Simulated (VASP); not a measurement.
A convergence study with VASP on PbSe (rock salt): one setting is varied, all else stays as given below, so the limit is that of these other settings.

```xyz
2
Lattice="0.0000 3.0600 3.0600 3.0600 0.0000 3.0600 3.0600 3.0600 0.0000" Properties=species:S:1:pos:R:3 pbc="T T T"
Pb     0.0000     0.0000     0.0000
Se     3.0600     3.0600     3.0600
```

All values below come from PBE GGA, VASP's PBE PAW potentials (set 64) (plane waves; VASP 6.6.1). The tightest run used: 600 eV cut-off, 6×6×6 Γ-centred mesh, Gaussian smearing of 0.010 eV, potentials Pb_d Se.

```json
[
 {"setting": "ENCUT = 200", "mean ε∞": "44.47", "highest Γ mode (cm⁻¹)": "42.3", "plane waves": "375"},
 {"setting": "ENCUT = 300", "mean ε∞": "47.11", "highest Γ mode (cm⁻¹)": "37.3", "plane waves": "692"},
 {"setting": "ENCUT = 400", "mean ε∞": "47.29", "highest Γ mode (cm⁻¹)": "38.0", "plane waves": "1056"}
]
```

Question: These are the cheaper rows. Estimate the results at ENCUT = 600, and how far the last row shown lies from them.

Answer: 
```csv
quantity,tightest run,last row shown is off by
mean ε∞,47.25,0.04
highest Γ mode (cm⁻¹),37.7,0.4
```

The compound is PbSe in the rock salt structure. The cell was not relaxed at this level. The Γ mode is the transverse optical one: LO–TO splitting is left out, and the longitudinal mode lies far higher. Spin–orbit coupling, which matters for lead, is left out too, and a 6×6×6 mesh is coarse for ε∞ at so narrow a gap, so only the convergence with the cut-off is tested here, not ε∞ itself.
